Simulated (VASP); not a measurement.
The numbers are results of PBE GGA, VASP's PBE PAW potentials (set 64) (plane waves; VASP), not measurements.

A VASP calculation is set up with these files.

File KPOINTS:
```
Automatic mesh
0
Gamma
6 6 6
0 0 0
```

INCAR:
```
# general
SYSTEM  = BaF2
PREC    = Accurate
ENCUT   = 600
LREAL   = .FALSE.
LASPH   = .TRUE.

# electronic loop
EDIFF   = 1E-7
NELM    = 100
ALGO    = Normal
LMAXMIX = 4

# smearing
ISMEAR  = 0
SIGMA   = 0.05

# functional
GGA     = PE

# ions
IBRION  = 2
NSW     = 40
ISIF    = 3
EDIFFG  = -0.01
PSTRESS = 300

# output
LWAVE   = .FALSE.
LCHARG  = .FALSE.
```

POSCAR:
```
BaF2
1.0
  0.0000000000   3.1442183820   3.1442183820
  3.1442183820   0.0000000000   3.1442183820
  3.1442183820   3.1442183820   0.0000000000
Ba F
1 2
Cart
  0.0000000000   0.0000000000   0.0000000000
  1.5721091910   1.5721091910   1.5721091910
  4.7163275730   4.7163275730   4.7163275730
```

POTCAR, in this order: Ba_sv F (PBE.64 set). Program: vasp_std.

Energy and stress use the plane-wave basis of the starting cell.

### Question
Estimate the energy per atom (σ→0), volume per atom.

### Answer

- energy per atom (σ→0): -516.3 kJ/mol-atom
- volume per atom: 15.57 Å^3/atom

**OSZICAR**
```
...
DAV:   4    -0.160528442668E+02    0.19631E-03   -0.12780E-03   808   0.272E-01    0.277E-02
DAV:   5    -0.160528509837E+02   -0.67169E-05   -0.40446E-05   544   0.606E-02    0.168E-02
DAV:   6    -0.160528715159E+02   -0.20532E-04   -0.28265E-05   600   0.572E-02    0.101E-02
DAV:   7    -0.160528690633E+02    0.24526E-05   -0.56862E-06   576   0.225E-02    0.271E-03
DAV:   8    -0.160528686675E+02    0.39587E-06   -0.45668E-07   568   0.657E-03    0.107E-03
DAV:   9    -0.160528688568E+02   -0.18934E-06   -0.31723E-08   256   0.143E-03    0.533E-04
DAV:  10    -0.160528688620E+02   -0.52228E-08   -0.12336E-08   256   0.105E-03
   5 F= -.73053435E+01 E0= -.73053435E+01  d E =-.181290E+01
```

The compound is BaF2 in the fluorite structure. This run relaxes it under an external pressure of 30 GPa, where real BaF2 has already gone over to denser structures, so the fluorite cell is hypothetical here. F and E0 in the last line of OSZICAR include the pressure–volume term; the energy per atom above leaves it out. Symmetry was kept, so distortions that lower it aren't found.
